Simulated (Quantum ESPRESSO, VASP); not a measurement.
An input for Quantum ESPRESSO (LDA (PZ), GBRV 1.5 ultrasoft (LDA) pseudopotentials):

```
&control
 calculation = 'scf'
 prefix = 'nasbf6'
 outdir = './tmp/'
 pseudo_dir = './'
 verbosity = 'high'
 tprnfor = .true.
 tstress = .true.
/
&system
 ibrav = 0
 nat = 8
 ntyp = 3
 ecutwfc = 40
 ecutrho = 200
 occupations = 'smearing'
 smearing = 'fermi-dirac'
 degauss = 0.000734986
/
&electrons
 conv_thr = 1.0d-9
/
ATOMIC_SPECIES
Na    22.9898  na_lda_v1.5.uspp.F.UPF
Sb   121.7600  sb_lda_v1.4.uspp.F.UPF
F     18.9984  f_lda_v1.4.uspp.F.UPF
CELL_PARAMETERS angstrom
   0.00000000     4.10773000     4.10773000
   4.10773000     0.00000000     4.10773000
   4.10773000     4.10773000     0.00000000
ATOMIC_POSITIONS angstrom
Na    4.14861424    4.06028983    4.11426129
Sb   -0.01219174   -0.04624893    0.01971300
F     4.16739889    4.04579365    6.37108923
F     4.09084723    4.11997103    1.82071024
F     6.36802076    4.07175861    4.08642731
F     1.87597565    4.16284341    4.07564452
F     4.06740442    6.45134606    4.13928969
F     4.04804468    1.88835223    4.12697472
K_POINTS automatic
5 5 5  0 0 0
```

Question: Translate it to VASP.

Answer: One set of files that does it:

**POSCAR**
```
NaSbF6
1
    0.0000000000     4.1077300000     4.1077300000
    4.1077300000     0.0000000000     4.1077300000
    4.1077300000     4.1077300000     0.0000000000
Na Sb F
1 1 6
Direct
  0.4900440000   0.5115460000   0.4984070000
 -0.0017460000   0.0065450000  -0.0095130000
  0.7606980000   0.7903020000   0.2242240000
  0.2251650000   0.2180750000   0.7778150000
  0.2179020000   0.7769120000   0.7733410000
  0.7744560000   0.2177330000   0.2389610000
  0.7940190000   0.2136640000   0.7765190000
  0.2394610000   0.7652240000   0.2202460000
```

### KPOINTS
```
kpoints
0
G
5 5 5
0 0 0
```

### INCAR
```
ALGO = Normal
EDIFF = 1E-6
ENCUT = 400
ISIF = 2
ISMEAR = -1
LASPH = .TRUE.
LCHARG = .FALSE.
LMAXMIX = 4
LREAL = .FALSE.
LWAVE = .FALSE.
NELM = 100
PREC = Accurate
SIGMA = 0.01
SYSTEM = NaSbF6
```

POTCAR, in this order: Na_pv Sb F (LDA.64 set). Program: vasp_std.

The two runs describe the same crystal, functional and task. Each code takes its own potentials, basis and convergence tests.

VASP's LDA is the Perdew-Zunger fit; the other code's may be Perdew-Wang, which differs slightly.

The structure comes from a computed database's NaSbF6 entry (Fm-3m); how it stands against other phases isn't given here. The cell was not relaxed at this level, atoms are displaced from their ideal sites, and it may have been scaled.
